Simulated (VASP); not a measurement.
Level of theory: PBEsol GGA, VASP's PBE PAW potentials (set 64) (plane waves; VASP 6.6.1).

Input for VASP

**INCAR**
```
SYSTEM = Ag2O
PREC = Accurate
ENCUT = 400
EDIFF = 1E-6
NELM = 100
ALGO = Normal
LREAL = .FALSE.
LASPH = .TRUE.
ISMEAR = -1
SIGMA = 0.05
GGA = PS
LMAXMIX = 4
LWAVE = .FALSE.
LCHARG = .FALSE.
ISIF = 2
```

**KPOINTS**
```
Automatic mesh
0
Gamma
4 4 4
0 0 0
```

File POSCAR:
```
Ag2O
1
    4.7224320000     0.0000000000     0.0000000000
    0.0000000000     4.7224320000     0.0000000000
    0.0000000000     0.0000000000     4.7224320000
Ag O
4 2
Direct
  0.7500000000   0.2500000000   0.7500000000
  0.2500000000   0.7500000000   0.7500000000
  0.7500000000   0.7500000000   0.2500000000
  0.2500000000   0.2500000000   0.2500000000
  0.0000000000   0.0000000000   0.0000000000
  0.5000000000   0.5000000000   0.5000000000
```

POTCAR, in this order: Ag O (PBE.64 set). Program: vasp_std.

What will the output report for the number of irreducible k-points (NKPTS), largest plane-wave count, number of space-group operations, FFT grid (NGX, NGY, NGZ)?

| Item | Result |
|---|---|
| number of irreducible k-points (NKPTS) | 10 |
| largest plane-wave count | 1936 |
| number of space-group operations | 48 |
| FFT grid (NGX, NGY, NGZ) | 32 × 32 × 32 |

The structure is a typed Ag2O crystal (Pn-3m). The cell was not relaxed at this level.
